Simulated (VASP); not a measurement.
A VASP calculation is set up with these files.

KPOINTS:
```
Automatic mesh
0
Gamma
10 10 10
0 0 0
```

### POSCAR
```
HfN
1
    0.0000000000     2.3052000000     2.3052000000
    2.3052000000     0.0000000000     2.3052000000
    2.3052000000     2.3052000000     0.0000000000
Hf N
1 1
Selective dynamics
Direct
 -0.0151830644   0.0151830644   0.0368731563 F F F
  0.5000000000   0.5000000000   0.5000000000 F F F
```

### INCAR
```
SYSTEM = HfN
PREC = Accurate
ENCUT = 520
EDIFF = 1E-6
NELM = 100
ALGO = Normal
LREAL = .FALSE.
LASPH = .TRUE.
ISMEAR = 1
SIGMA = 0.1
GGA = PE
LMAXMIX = 6
LWAVE = .FALSE.
LCHARG = .FALSE.
ISIF = 2
IBRION = 2
NSW = 40
EDIFFG = -0.01
```

POTCAR, in this order: Hf_pv N (PBE.64 set). Program: vasp_std.

Output of the run:

### standard output
```
 POSCAR found type information on POSCAR HfN
 POSCAR found :  2 types and       2 ions
 Reading from existing POTCAR
 Reading from existing POTCAR
 LDA part: xc-table for (Slater+PW92), standard interpolation
 POSCAR, INCAR and KPOINTS ok, starting setup
 WAVECAR not read
 entering main loop
       N       E                     dE             d eps       ncg     rms          rms(c)
DAV:   1     0.369401155857E+02    0.36940E+02   -0.82224E+03  6228   0.128E+03
DAV:   2    -0.223529495513E+02   -0.59293E+02   -0.56033E+02  8104   0.250E+02
DAV:   3    -0.246402420218E+02   -0.22873E+01   -0.22547E+01  8075   0.421E+01
DAV:   4    -0.246633259523E+02   -0.23084E-01   -0.22979E-01  7303   0.413E+00
DAV:   5    -0.246637797673E+02   -0.45382E-03   -0.45344E-03  8343   0.424E-01    0.445E+01
DAV:   6    -0.217433181163E+02    0.29205E+01   -0.16355E+01  7178   0.280E+01    0.378E+01
DAV:   7    -0.216567217631E+02    0.86596E-01   -0.74418E-01  7146   0.792E+00    0.251E+01
DAV:   8    -0.216417065473E+02    0.15015E-01   -0.16690E-01  7224   0.386E+00    0.633E+00
DAV:   9    -0.216294464002E+02    0.12260E-01   -0.63857E-02  7540   0.182E+00    0.148E+00
DAV:  10    -0.216290561046E+02    0.39030E-03   -0.24856E-03  7366   0.463E-01    0.264E-01
DAV:  11    -0.216290701951E+02   -0.14090E-04   -0.16990E-04  7879   0.122E-01    0.507E-02
DAV:  12    -0.216290667853E+02    0.34098E-05   -0.20992E-05  7484   0.395E-02    0.402E-02
DAV:  13    -0.216290662416E+02    0.54374E-06   -0.11887E-06  4191   0.114E-02
   1 F= -.21629066E+02 E0= -.21629140E+02  d E =-.216291E+02
 curvature:   0.00 expect dE= 0.000E+00 dE for cont linesearch  0.000E+00
 trial: gam= 0.00000 g(F)=  0.000E+00 g(S)=  0.000E+00 ort = 0.000E+00 (trialstep = 0.100E+01)
 search vector abs. value=  0.100E-09
 reached required accuracy - stopping structural energy minimisation
```

File OUTCAR:
```
------------------------ aborting loop because EDIFF is reached ----------------------------------------
  FORCE on cell =-STRESS in cart. coord.  units (eV):
  Direction    XX          YY          ZZ          XY          YZ          ZX
  --------------------------------------------------------------------------------------
  Total       -1.1907058     -1.6990002     -1.7814050     -0.0555170      0.0000000      0.0000000
  in kB      -77.8680381   -111.1087280   -116.4977215     -3.6306196      0.0000000      0.0000000
  external PRESSURE =    -101.8248292 kB  Pullay stress =       0.0000000 kB
  volume of cell :       24.50
      direct lattice vectors                 reciprocal lattice vectors
     0.000000000  2.305200000  2.305200000    -0.216900920  0.216900920  0.216900920
     2.305200000  0.000000000  2.305200000     0.216900920 -0.216900920  0.216900920
     2.305200000  2.305200000  0.000000000     0.216900920  0.216900920 -0.216900920
 POSITION                                       TOTAL-FORCE (eV/Angst)
 -----------------------------------------------------------------------------------
      0.12000      2.35520      2.30520        -1.089065     -0.452076      0.000000
      2.30520      2.30520      2.30520         1.089065      0.452076      0.000000
 -----------------------------------------------------------------------------------
    total drift:                               -0.000025     -0.000052      0.000000
  FREE ENERGIE OF THE ION-ELECTRON SYSTEM (eV)
  ---------------------------------------------------
  free  energy   TOTEN  =       -21.6290662416 eV

  energy  without entropy=      -21.6292889717  energy(sigma->0) =      -21.62914048

 reached required accuracy - stopping structural energy minimisation
```
(Selected blocks of OUTCAR.)

Problem. The run ends quietly. Is anything wrong with it?

Solution. The cause: selective dynamics freezes every atom. The run ends without an error. Against the sound run, the energy per atom (σ→0) rises by 0.037 eV/atom; the pressure rises by 1.87 GPa; the largest force increases by 1.178 eV/Å. To mend it, correct POSCAR.
POSCAR:
```
HfN
1
    0.0000000000     2.3052000000     2.3052000000
    2.3052000000     0.0000000000     2.3052000000
    2.3052000000     2.3052000000     0.0000000000
Hf N
1 1
Direct
 -0.0151830644   0.0151830644   0.0368731563
  0.5000000000   0.5000000000   0.5000000000
```
The mended run (PBE GGA, plane waves, VASP's PBE PAW potentials (set 64)) converges, and its OSZICAR ends with
```
   3 F= -.21703964E+02 E0= -.21703713E+02  d E =-.748976E-01
```

The compound is HfN in the rock salt structure. The cell was not relaxed at this level, atoms are displaced from their ideal sites. The electron count is odd and the run is not spin-polarised, which forces a metal.
